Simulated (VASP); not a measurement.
# LaCuS2 (P4/mmm) in VASP: notebook

Runs on LaCuS2. Level: PBEsol. Tasks: single point.

All numbers are computed with VASP 6.6.1; they aren't measurements. Logs are shortened: lines on timing, memory, paths and dates and some standing lists are left out, and cuts for length are marked.

## (1) The cell of the first run

It takes space group P4/mmm (No. 123, tetragonal). The conventional cell has a = 4.052 Å, b = 4.052 Å, c = 5.512 Å, α = 90.00°, β = 90.00°, γ = 90.00°. Cu (site symmetry 4/mmm) has 6 S at 2.76 to 2.87 Å within 3.6 Å. Within 3.6 Å of S (site symmetry 4/mmm) lie 2 Cu at 2.76 Å and 4 La at 2.87 Å. Within 3.6 Å of S (site symmetry 4/mmm) lie 2 La at 2.76 Å and 4 Cu at 2.87 Å. Within 3.6 Å of La (site symmetry 4/mmm) lie 6 S at 2.76 to 2.87 Å.

## (2) Single point, PBEsol

Input file INCAR:

```
SYSTEM = LaCuS2
ALGO = Normal
EDIFF = 1E-6
ENCUT = 820
GGA = PS
GGA_COMPAT = .FALSE.
ISIF = 2
ISMEAR = -1
LASPH = .TRUE.
LCHARG = .FALSE.
LMAXMIX = 6
LREAL = .FALSE.
LWAVE = .FALSE.
NBANDS = 29
NELM = 200
PREC = Accurate
SIGMA = 0.02
```

Input file KPOINTS:

```
k-points
0
G
  2 2 2
  0 0 0
```

Input file POSCAR:

```
LaCuS2
1.0
    4.0520135792      0.0000000000      0.0000000000
    0.0000000000      4.0520135792      0.0000000000
    0.0000000000      0.0000000000      5.5122015137
Cu S La
1 2 1
Direct
    0.0000000000      0.0000000000      0.0000000000
    0.0000000000      0.0000000000      0.5000000000
    0.5000000000      0.5000000000      0.0000000000
    0.5000000000      0.5000000000      0.5000000000
```

Potentials or basis: VASP PAW PBE potentials, release 64 (Cu_sv_GW, S, La).

Command:

```sh
> cat potpaw_PBE.64/Cu_sv_GW/POTCAR potpaw_PBE.64/S/POTCAR potpaw_PBE.64/La/POTCAR > POTCAR
> mpirun -np 1 vasp_std > vasp.out
```

OUTCAR:

```text
SYSTEM = LaCuS2
   EDIFF = 1E-6
   ENCUT = 820
   GGA = PS
   ISIF = 2
   ISMEAR = -1
   LASPH = .TRUE.
   LREAL = .FALSE.
   NELM = 200
   PREC = Accurate

 ion  position               nearest neighbor table
   1  0.000  0.000  0.000-
   2  0.000  0.000  0.500-   4 2.87   4 2.87   4 2.87   4 2.87
   3  0.500  0.500  0.000-   4 2.76   4 2.76
   4  0.500  0.500  0.500-   3 2.76   3 2.76   2 2.87   2 2.87   2 2.87   2 2.87

  LATTYP: Found a simple tetragonal cell.
 ALAT       =     4.0520135792
 C/A-ratio  =     1.3603610664

  Lattice vectors:

 A1 = (   4.0520135792,   0.0000000000,   0.0000000000)
 A2 = (   0.0000000000,   4.0520135792,   0.0000000000)
 A3 = (   0.0000000000,   0.0000000000,   5.5122015137)

Analysis of symmetry for initial positions (statically):
=====================================================================
 Subroutine PRICEL returns:
 Original cell was already a primitive cell.

 Routine SETGRP: Setting up the symmetry group for a
 simple tetragonal supercell.

 Subroutine GETGRP returns: Found 16 space group operations
 (whereof 16 operations were pure point group operations)
 out of a pool of 16 trial point group operations.

The static configuration has the point symmetry D_4h.

Analysis of symmetry for dynamics (positions and initial velocities):
=====================================================================
 Subroutine PRICEL returns:
 Original cell was already a primitive cell.

 Routine SETGRP: Setting up the symmetry group for a
 simple tetragonal supercell.

 Subroutine GETGRP returns: Found 16 space group operations
 (whereof 16 operations were pure point group operations)
 out of a pool of 16 trial point group operations.

The dynamic configuration has the point symmetry D_4h.

 Subroutine INISYM returns: Found 16 space group operations
 (whereof 16 operations are pure point group operations),
 and found     1 'primitive' translations

----------------------------------------------------------------------------------------

                                     Primitive cell

  volume of cell :      90.5038

  direct lattice vectors                    reciprocal lattice vectors
     4.052013579  0.000000000  0.000000000     0.246790881  0.000000000  0.000000000
     0.000000000  4.052013579  0.000000000     0.000000000  0.246790881  0.000000000
     0.000000000  0.000000000  5.512201514     0.000000000  0.000000000  0.181415719

  length of vectors
     4.052013579  4.052013579  5.512201514     0.246790881  0.246790881  0.181415719

  position of ions in fractional coordinates (direct lattice)
     0.000000000  0.000000000  0.000000000
     0.000000000  0.000000000  0.500000000
     0.500000000  0.500000000  0.000000000
     0.500000000  0.500000000  0.500000000

  ion indices of the primitive-cell ions
   primitive index   ion index
                 1           1
                 2           2
                 3           3
                 4           4

----------------------------------------------------------------------------------------

 KPOINTS: k-points

Automatic generation of k-mesh.
 Grid dimensions read from file:
 generate k-points for:    2    2    2

 Generating k-lattice:

  Cartesian coordinates                     Fractional coordinates (reciprocal lattice)
     0.123395440  0.000000000  0.000000000     0.500000000  0.000000000  0.000000000
     0.000000000  0.123395440  0.000000000     0.000000000  0.500000000  0.000000000
     0.000000000  0.000000000  0.090707859     0.000000000  0.000000000  0.500000000

  Length of vectors
     0.123395440  0.123395440  0.090707859

  Shift w.r.t. Gamma in fractional coordinates (k-lattice)
     0.000000000  0.000000000  0.000000000

 Subroutine IBZKPT returns following result:
 ===========================================

 Found      6 irreducible k-points:

 Following reciprocal coordinates:
            Coordinates               Weight
  0.000000  0.000000  0.000000      1.000000
  0.500000  0.000000  0.000000      2.000000
  0.500000  0.500000  0.000000      1.000000
  0.000000  0.000000  0.500000      1.000000
  0.500000  0.000000  0.500000      2.000000
  0.500000  0.500000  0.500000      1.000000
   k-points           NKPTS =      6   k-points in BZ     NKDIM =      6   number of bands    NBANDS=     29
   number of dos      NEDOS =    301   number of ions     NIONS =      4
   total plane-waves  NPLWV =  86400
   dimension x,y,z NGX =    40 NGY =   40 NGZ =   54
   dimension x,y,z NGXF=    80 NGYF=   80 NGZF=  108
   ions per type =               1   2   1
   NGX,Y,Z   is equivalent  to a cutoff of  16.41, 16.41, 16.29 a.u.
   NGXF,Y,Z  is equivalent  to a cutoff of  32.82, 32.82, 32.57 a.u.
 SYSTEM =  LaCuS2
   PREC   = accura    normal or accurate (medium, high low for compatibility)
   ISTART =      0    job   : 0-new  1-cont  2-samecut
   ICHARG =      2    charge: 1-file 2-atom 10-const
   ISPIN  =      1    spin polarized calculation?
   LNONCOLLINEAR =      F non collinear calculations
   LSORBIT =      F    spin-orbit coupling
   LASPH  =      T    aspherical Exc in radial PAW
   ENCUT  =  820.0 eV  60.27 Ry    7.76 a.u.   9.46  9.46 12.87*2*pi/ulx,y,z
   NELM   =    200;   NELMIN=  2; NELMDL= -5     # of ELM steps
   EDIFF  = 0.1E-05   stopping-criterion for ELM
   LREAL  =      F    real-space projection
[... 7 lines left out ...]
   TEBEG  =    0.0;   TEEND  =   0.0 temperature during run
   PSTRESS=    0.0 pullay stress
   NELECT =      42.0000    total number of electrons
   NUPDOWN=      -1.0000    fix difference up-down
   EMIN   =  10.00;   EMAX   =-10.00  energy-range for DOS
   EFERMI =   0.00;   METHOD = LEGACY
   ISMEAR =    -1;   SIGMA  =   0.02  broadening in eV -4-tet -1-fermi 0-gaus
   EFERMI_NEDOS =   21; number of points for ismear=-14 and -15
   IALGO  =     38    algorithm
   IMIX   =      4    mixing-type and parameters
     AMIX     =   0.40;   BMIX     =  1.00
     AMIX_MAG =   1.60;   BMIX_MAG =  1.00
  volume/ion in A,a.u.               =      22.63       152.69
  Fermi-wavevector in a.u.,A,eV,Ry     =   1.267464  2.395160 21.857284  1.606465
  Thomas-Fermi vector in A             =   2.400611
   LORBIT       =      0    0 simple, 1 ext, 2 COOP (PROOUT), +10 PAW based schemes
   GGA     = PS    functional components
   LHFCALC =     F    Hartree Fock is set to
   AEXX    =    0.0000 exact exchange contribution
   IVDW    =     0    specifies the selected vdW correction
   LEPSILON=     F    determine dielectric tensor
   LRPA    =     F    only Hartree local field effects (RPA)
 non-spin polarized calculation
  energy-cutoff  :      820.00
  volume of cell :       90.50
 maximum number of plane-waves:      4882
 NGX is ok and might be reduce to    40
   NGX = 19   NGY = 19   NGZ = 25

 number of electron      42.0000003 magnetization

 Free energy of the ion-electron system (eV)
  ---------------------------------------------------
  ext. energy  EPLUGINS =         0.00000000
  ---------------------------------------------------
  free energy    TOTEN  =       -22.19592830 eV

  energy without entropy =      -22.17742832  energy(sigma->0) =      -22.18667831

 E-fermi :   5.8044     XC(G=0): -10.1160

 val. band max:        5.7909978109   @ k =   0.0000   0.0000   0.5000
 cond. band min:       5.8065117323   @ k =   0.0000   0.0000   0.0000
 fundamental gap:      0.0155139214
 Fermi energy:         5.8043569783

 k-point     1 :       0.0000    0.0000    0.0000
  band No.  band energies     occupation
      1    -105.4833      2.00000
      2     -63.1350      2.00000
      3     -63.0029      2.00000
      4     -63.0029      2.00000
      5     -26.0769      2.00000
      6     -10.0917      2.00000
      7      -9.7943      2.00000
      8      -9.7943      2.00000
      9      -6.9053      2.00000
     10      -6.1623      2.00000
     11       2.4189      2.00000
     12       3.6759      2.00000
     13       3.6759      2.00000
     14       3.8396      2.00000
     15       3.9400      2.00000
     16       3.9400      2.00000
     17       3.9738      2.00000
     18       4.0273      2.00000
     19       4.3786      2.00000
     20       4.3786      2.00000
     21       4.7398      2.00000
     22       5.8065      0.94618
     23       5.9997      0.00011
     24       8.7269      0.00000
     25       8.7507      0.00000
     26       8.7697      0.00000
     27       8.7697      0.00000
     28       8.9851      0.00000
     29       9.1945      0.00000

 k-point     2 :       0.5000    0.0000    0.0000
  band No.  band energies     occupation
      1    -105.4833      2.00000
      2     -63.1349      2.00000
      3     -63.0030      2.00000
      4     -63.0029      2.00000
      5     -26.0410      2.00000
      6     -10.7263      2.00000
      7     -10.0334      2.00000
      8      -9.6930      2.00000
      9      -5.9973      2.00000
     10      -5.5423      2.00000
     11       1.5647      2.00000
     12       1.7127      2.00000
     13       2.1897      2.00000
     14       2.2512      2.00000
     15       3.1510      2.00000
     16       3.6324      2.00000
     17       3.9784      2.00000
     18       4.0533      2.00000
     19       4.2460      2.00000
     20       4.9633      2.00000
     21       5.7814      1.51909
     22       8.5011      0.00000
     23       8.6742      0.00000
     24       8.8311      0.00000
     25       8.9768      0.00000
     26       9.0224      0.00000
     27       9.1276      0.00000
     28       9.2097      0.00000
     29       9.2250      0.00000

 k-point     3 :       0.5000    0.5000    0.0000
  band No.  band energies     occupation
      1    -105.4834      2.00000
      2     -63.1351      2.00000
      3     -63.0031      2.00000
      4     -63.0031      2.00000
      5     -26.0095      2.00000
      6     -10.2263      2.00000
      7     -10.2263      2.00000
      8      -9.9855      2.00000
      9      -6.7778      2.00000
     10      -5.8308      2.00000
     11       2.5604      2.00000
     12       2.5604      2.00000
     13       2.8310      2.00000
     14       3.7485      2.00000
     15       3.7485      2.00000
     16       3.9854      2.00000
     17       3.9854      2.00000
     18       3.9901      2.00000
     19       4.2019      2.00000
     20       4.2174      2.00000
     21       4.8001      2.00000
     22       6.0726      0.00000
     23       7.0526      0.00000
     24       7.0526      0.00000
     25       8.8358      0.00000
     26       8.8358      0.00000
     27       9.0824      0.00000
     28       9.1733      0.00000
     29       9.2601      0.00000

 k-point     4 :       0.0000    0.0000    0.5000
  band No.  band energies     occupation
      1    -105.4835      2.00000
      2     -63.1352      2.00000
      3     -63.0031      2.00000
      4     -63.0031      2.00000
      5     -26.0749      2.00000
      6     -10.4169      2.00000
      7      -9.7910      2.00000
      8      -9.7910      2.00000
      9      -6.7795      2.00000
     10      -5.3174      2.00000
     11       1.6958      2.00000
     12       2.2393      2.00000
     13       3.4742      2.00000
     14       3.4742      2.00000
     15       3.8642      2.00000
     16       3.8642      2.00000
     17       3.8848      2.00000
     18       4.0311      2.00000
     19       4.3329      2.00000
     20       4.3986      2.00000
     21       4.3986      2.00000
     22       5.7910      1.32209
     23       8.6240      0.00000
     24       8.6829      0.00000
     25       8.7328      0.00000
     26       8.9315      0.00000
     27       8.9315      0.00000
     28       8.9805      0.00000
     29       9.1262      0.00000

 k-point     5 :       0.5000    0.0000    0.5000
  band No.  band energies     occupation
      1    -105.4834      2.00000
      2     -63.1351      2.00000
      3     -63.0031      2.00000
      4     -63.0030      2.00000
      5     -26.0391      2.00000
      6     -10.7158      2.00000
      7     -10.3337      2.00000
      8      -9.6897      2.00000
      9      -5.5011      2.00000
     10      -5.0734      2.00000
     11       0.4092      2.00000
     12       1.4549      2.00000
     13       2.1834      2.00000
     14       2.4484      2.00000
     15       2.8111      2.00000
     16       3.0330      2.00000
     17       4.1555      2.00000
     18       4.1784      2.00000
     19       4.2900      2.00000
     20       5.5930      1.99995
     21       5.7899      1.34677
     22       7.9661      0.00000
     23       8.3173      0.00000
     24       8.5178      0.00000
     25       8.6665      0.00000
     26       8.8738      0.00000
     27       9.0407      0.00000
     28       9.0446      0.00000
     29       9.7536      0.00000

 k-point     6 :       0.5000    0.5000    0.5000
  band No.  band energies     occupation
      1    -105.4833      2.00000
      2     -63.1349      2.00000
      3     -63.0030      2.00000
      4     -63.0030      2.00000
      5     -26.0076      2.00000
      6     -10.2719      2.00000
      7     -10.2213      2.00000
      8     -10.2213      2.00000
      9      -6.7374      2.00000
     10      -4.9366      2.00000
     11       1.7889      2.00000
     12       2.2919      2.00000
     13       2.2919      2.00000
     14       2.7022      2.00000
     15       3.3024      2.00000
     16       3.3024      2.00000
     17       4.2023      2.00000
     18       4.2311      2.00000
     19       4.3025      2.00000
     20       4.3655      2.00000
     21       4.3655      2.00000
     22       8.6746      0.00000
     23       8.8066      0.00000
     24       8.8076      0.00000
     25       8.8392      0.00000
     26       8.9443      0.00000
     27       8.9460      0.00000
     28       8.9743      0.00000
     29       9.0757      0.00000

------------------------ aborting loop because EDIFF is reached ----------------------------------------

  FORCE on cell =-STRESS in cart. coord.  units (eV):
  Direction    XX          YY          ZZ          XY          YZ          ZX
  --------------------------------------------------------------------------------------
  -------------------------------------------------------------------------------------
  Total       -1.1694980     -1.1694980     -2.1285853      0.0000000     -0.0000000     -0.0000000
  in kB      -20.7034727    -20.7034727    -37.6820721      0.0000000     -0.0000000     -0.0000000
  external PRESSURE =     -26.3630058 kB  Pullay stress =       0.0000000 kB

 VOLUME and BASIS-vectors are now :
 -----------------------------------------------------------------------------
  energy-cutoff  :      820.00
  volume of cell :       90.50
      direct lattice vectors                 reciprocal lattice vectors
     4.052013579  0.000000000  0.000000000     0.246790881  0.000000000  0.000000000
     0.000000000  4.052013579  0.000000000     0.000000000  0.246790881  0.000000000
     0.000000000  0.000000000  5.512201514     0.000000000  0.000000000  0.181415719

 POSITION                                       TOTAL-FORCE (eV/Angst)
 -----------------------------------------------------------------------------------
      0.00000      0.00000      0.00000         0.000000      0.000000      0.000000
      0.00000      0.00000      2.75610         0.000000      0.000000      0.000000
      2.02601      2.02601      0.00000         0.000000      0.000000      0.000000
      2.02601      2.02601      2.75610         0.000000      0.000000      0.000000
 -----------------------------------------------------------------------------------
    total drift:                               -0.000000      0.000000      0.000000

  FREE ENERGIE OF THE ION-ELECTRON SYSTEM (eV)
  ---------------------------------------------------
  free  energy   TOTEN  =       -22.1959283006 eV

  energy  without entropy=      -22.1774283197  energy(sigma->0) =      -22.18667831
```

Run time: 45 s. Hardware: 1 thread of Intel Xeon 6975P-C (Granite Rapids), shared host; peak memory 0.32 GiB.

Results:

- Free energy: -22.1959 eV
- Pressure: -2.6 GPa
- Band gap on the k mesh: zero (filled and empty bands touch)

Levels at points of the mesh, in eV from the Fermi level:
```
           k point  band 18  band 19  band 20  band 21  band 22  band 23  band 24  band 25
(0.00, 0.00, 0.00)    -1.78    -1.43    -1.43    -1.06     0.00     0.20     2.92     2.95
(0.50, 0.00, 0.00)    -1.75    -1.56    -0.84    -0.02     2.70     2.87     3.03     3.17
(0.50, 0.50, 0.00)    -1.81    -1.60    -1.59    -1.00     0.27     1.25     1.25     3.03
(0.00, 0.00, 0.50)    -1.77    -1.47    -1.41    -1.41    -0.01     2.82     2.88     2.93
(0.50, 0.00, 0.50)    -1.63    -1.51    -0.21    -0.01     2.16     2.51     2.71     2.86
(0.50, 0.50, 0.50)    -1.57    -1.50    -1.44    -1.44     2.87     3.00     3.00     3.03
```

Caveat: the k points lie up to 0.78 Å⁻¹ apart; semilocal functionals underestimate gaps, and a narrow one can read as zero; the PAW data sets were made with another functional, which shifts forces and pressure a little; spin-orbit coupling is left out, which moves the levels of the heavy elements.

## (3) Single point, PBEsol

Input file INCAR:

```
SYSTEM = LaCuS2
PREC     = Accurate       ! precision mode
ENCUT    = 820            ! plane-wave cutoff, eV
EDIFF    = 1E-6           ! SCF threshold, eV
ISMEAR   = 1              ! smearing method
SIGMA    = 0.001          ! smearing width, eV
LREAL    = .FALSE.        ! projectors in reciprocal space
LASPH    = .TRUE.         ! aspherical terms in the spheres
NELM     = 200            ! most SCF steps
ALGO     = Normal         ! electronic algorithm
ISIF     = 2              ! what is computed and relaxed
LWAVE    = .FALSE.        ! write WAVECAR
LCHARG   = .TRUE.         ! write CHGCAR
GGA      = PS             ! functional
LELF     = .TRUE.         ! ELF
LVHAR    = .TRUE.       
NBANDS   = 29             ! bands
GGA_COMPAT= .FALSE.      
LMAXMIX  = 6              ! l up to which the mixer works
```

Input file KPOINTS:

```
regular mesh
0
G
  4 4 4
  0 0 0
```

POSCAR is that of step 2.

Potentials or basis: VASP PAW PBE potentials, release 64 (Cu_sv_GW, S, La).

Command:

```sh
> cat potpaw_PBE.64/Cu_sv_GW/POTCAR potpaw_PBE.64/S/POTCAR potpaw_PBE.64/La/POTCAR > POTCAR
> mpirun -np 1 vasp_std > vasp.out
```

It took 2 min on 1 thread of Intel Xeon 6975P-C (Granite Rapids), shared host; peak memory 0.35 GiB.

The run converged. Its results:

* Free energy: -22.8985 eV
* Pressure: -3.4 GPa
* Band gap on the k mesh: zero (bands 21 and 22 overlap by 0.34 eV)

Stress tensor (GPa, compression positive):
```
-3.68  0.00  0.00
 0.00 -3.68  0.00
 0.00  0.00 -2.92
```

Levels at points of the mesh, in eV from the Fermi level:
| k point | band 17 | band 18 | band 19 | band 20 | band 21 | band 22 | band 23 | band 24 | band 25 | band 26 |
| --- | --- | --- | --- | --- | --- | --- | --- | --- | --- | --- |
| (0.00, 0.00, 0.00) | -1.60 | -1.60 | -1.55 | -1.54 | -1.27 | -0.24 | 0.22 | 2.60 | 2.63 | 2.77 |
| (0.50, 0.00, 0.00) | -1.56 | -1.47 | -1.32 | -0.91 | 0.00 | 2.34 | 2.56 | 2.69 | 2.80 | 2.99 |
| (0.50, 0.50, 0.00) | -1.84 | -1.53 | -1.35 | -1.35 | -1.22 | 0.34 | 1.12 | 1.12 | 2.66 | 2.66 |
| (0.00, 0.00, 0.50) | -1.68 | -1.53 | -1.30 | -1.30 | -1.24 | -0.29 | 2.55 | 2.63 | 2.80 | 2.80 |
| (0.50, 0.00, 0.50) | -1.40 | -1.37 | -1.29 | -0.16 | 0.06 | 1.96 | 2.25 | 2.37 | 2.55 | 2.73 |
| (0.50, 0.50, 0.50) | -1.35 | -1.33 | -1.33 | -1.33 | -1.25 | 2.66 | 2.66 | 2.70 | 2.70 | 2.80 |

Caveat: the k points lie up to 0.39 Å⁻¹ apart; semilocal functionals underestimate gaps, and a narrow one can read as zero; the PAW data sets were made with another functional, which shifts forces and pressure a little; spin-orbit coupling is left out, which moves the levels of the heavy elements. With open d or f shells a metallic result of PBEsol can be an artefact of self-interaction; +U or a hybrid may open a gap.
